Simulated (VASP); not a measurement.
Relaxed, unreconstructed slabs of Ge (diamond). The surface atoms of the (110) slab are level with each other by symmetry; buckling, which could lower its energy, isn't included. Level of theory: PBE GGA, VASP's PBE PAW potentials (set 64) (plane waves; VASP).

Slab and bulk use different k-meshes, so the surface energy is good to a few per cent at best.

### Question
Order the faces (100) [12 atoms], (110) [12 atoms], (111) [10 atoms] by surface energy, lowest first.

### Answer
(111) [10 atoms] (1.09 J/m²), (110) [12 atoms] (1.23 J/m²), (100) [12 atoms] (1.41 J/m²)

### Question
And what are their work functions?

### Answer
(100) [12 atoms] 5.05 eV, (110) [12 atoms] 4.66 eV, (111) [10 atoms] 4.57 eV.

Runs of the series that failed, ran out of time, didn't relax or are held back are left out, and each face is given by its thickest slab.

The cell is a thin slab with vacuum, built from Ge (diamond).
